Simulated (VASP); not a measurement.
VASP input:

**POSCAR**
```
CdF2
1
    0.0000000000     2.7489000000     2.7489000000
    2.7489000000     0.0000000000     2.7489000000
    2.7489000000     2.7489000000     0.0000000000
Cd F
1 2
Direct
 -0.0127323657   0.0127323657   0.0309214595
  0.2500000000   0.2500000000   0.2500000000
  0.7500000000   0.7500000000   0.7500000000
```

INCAR:
```
SYSTEM = CdF2
PREC = Accurate
ENCUT = 520
EDIFF = 1E-6
NELM = 100
ALGO = Normal
LREAL = .FALSE.
LASPH = .TRUE.
ISMEAR = 0
SIGMA = 0.05
GGA = PE
LMAXMIX = 4
LWAVE = .FALSE.
LCHARG = .FALSE.
ISIF = 3
IBRION = 3
NSW = 40
EDIFFG = -0.01
POTIM = 5.0
```

KPOINTS:
```
Automatic mesh
0
Gamma
5 5 5
0 0 0
```

POTCAR, in this order: Cd F (PBE.64 set). Program: vasp_std.

The run wrote:

**standard output**
```
...
    0.634E+00
DAV:   5     0.196499774817E+04    0.17749E+02   -0.10553E+02  2178   0.258E+01BRMIX: very serious problems
 the old and the new charge density differ
 old charge density:    26.00609 new   26.00798
    0.412E+00
DAV:   6     0.197494870235E+04    0.99510E+01   -0.15212E+01  1826   0.107E+01BRMIX: very serious problems
 the old and the new charge density differ
 old charge density:    26.00798 new   26.00894
    0.289E+00
DAV:   7     0.198311737321E+04    0.81687E+01   -0.13022E+01  1545   0.841E+00    0.219E+00
DAV:   8     0.198307975796E+04   -0.37615E-01   -0.13097E+00  1899   0.254E+00BRMIX: very serious problems
 the old and the new charge density differ
 old charge density:    26.00879 new   26.00928
    0.116E+00
DAV:   9     0.198356554441E+04    0.48579E+00   -0.36679E+00  1651   0.303E+00BRMIX: very serious problems
 the old and the new charge density differ
 old charge density:    26.00928 new   26.00857
    0.207E+00
DAV:  10     0.198411905426E+04    0.55351E+00   -0.21939E+00  1547   0.193E+00BRMIX: very serious problems
 the old and the new charge density differ
 old charge density:    26.00857 new   26.00925
    0.439E-01
DAV:  11     0.198393218611E+04   -0.18687E+00   -0.17577E-01  1865   0.981E-01    0.202E-01
DAV:  12     0.198382948975E+04   -0.10270E+00   -0.81812E-02  1654   0.887E-01    0.195E-01
DAV:  13     0.198380089960E+04   -0.28590E-01   -0.41136E-02  1735   0.393E-01    0.550E-02
DAV:  14     0.198378233618E+04   -0.18563E-01   -0.40195E-03  1514   0.206E-01    0.379E-02
DAV:  15     0.198377874022E+04   -0.35960E-02   -0.31288E-03  1780   0.128E-01    0.203E-02
DAV:  16     0.198377679735E+04   -0.19429E-02   -0.97347E-04  1619   0.863E-02    0.167E-02
DAV:  17     0.198377660471E+04   -0.19264E-03   -0.27482E-05  2026   0.219E-02    0.114E-02
DAV:  18     0.198377644203E+04   -0.16268E-03   -0.91382E-05  1748   0.222E-02    0.247E-03
DAV:  19     0.198377641419E+04   -0.27838E-04   -0.11442E-05  1454   0.893E-03    0.104E-03
DAV:  20     0.198377640724E+04   -0.69527E-05   -0.94345E-06  1383   0.614E-03    0.951E-04
DAV:  21     0.198377640578E+04   -0.14573E-05   -0.24544E-06   966   0.357E-03    0.316E-04
DAV:  22     0.198377640577E+04   -0.15325E-07   -0.34002E-07   816   0.203E-03
   4 F= 0.19837764E+04 E0= 0.19837847E+04  d E =0.197878E+04
quench:  g(F)=  0.788E+01 g(S)=  0.174E+05 dE (1.order)=-0.421E+05
 bond charge predicted

 -----------------------------------------------------------------------------
|                                                                             |
|     EEEEEEE  RRRRRR   RRRRRR   OOOOOOO  RRRRRR      ###     ###     ###     |
|     E        R     R  R     R  O     O  R     R     ###     ###     ###     |
|     E        R     R  R     R  O     O  R     R     ###     ###     ###     |
|     EEEEE    RRRRRR   RRRRRR   O     O  RRRRRR       #       #       #      |
|     E        R   R    R   R    O     O  R   R                               |
|     E        R    R   R    R   O     O  R    R      ###     ###     ###     |
|     EEEEEEE  R     R  R     R  OOOOOOO  R     R     ###     ###     ###     |
|                                                                             |
|     Orbital orthonormalization failed in the inversion of matrix            |
|     LAPACK: Routine ZPOTRF failed! kpoint: 1 spin: 1                        |
|                                                                             |
|     Possible solutions for this issue are:                                  |
|     - Please check whether the atoms are too close to each other.           |
|     - Decreasing POTIM might help during relaxations or MDs.                |
|     - Deleting CHGCAR or WAVECAR if incompatible with the structure.        |
|     - Try calculating without symmetrizing (ISYM = 0 or ISYM = -1).         |
|                                                                             |
|       ---->  I REFUSE TO CONTINUE WITH THIS SICK JOB ... BYE!!! <----       |
|                                                                             |
 -----------------------------------------------------------------------------
```

### Question
Read the log: what went wrong, and how is it fixed?

### Answer
The cause: POTIM is too large for the ionic optimiser. VASP stops with an error: Orbital orthonormalization failed in the inversion of matrix LAPACK: Routine ZPOTRF failed! kpoint: 1 spin: 1 Possible solutions for this issue are: - Please check whether the atoms are too close to each other. - Decreasing POTIM might help during relaxations or MDs. - Deleting CHGCAR or WAVECAR if incompatible with the structure. - Try calculating without symmetrizing (ISYM = 0 or ISYM = -1). ----> I REFUSE TO CONTINUE WITH THIS SICK JOB ... BYE!!! <---- To mend it, set IBRION = 2, remove POTIM.

The mended run (PBE GGA, plane waves, VASP's PBE PAW potentials (set 64)) converges, and its OSZICAR ends with
```
   8 F= -.10906245E+02 E0= -.10906245E+02  d E =-.923704E-03
```

The compound is CdF2 in the fluorite structure. In the starting cell atoms are displaced from their ideal sites.
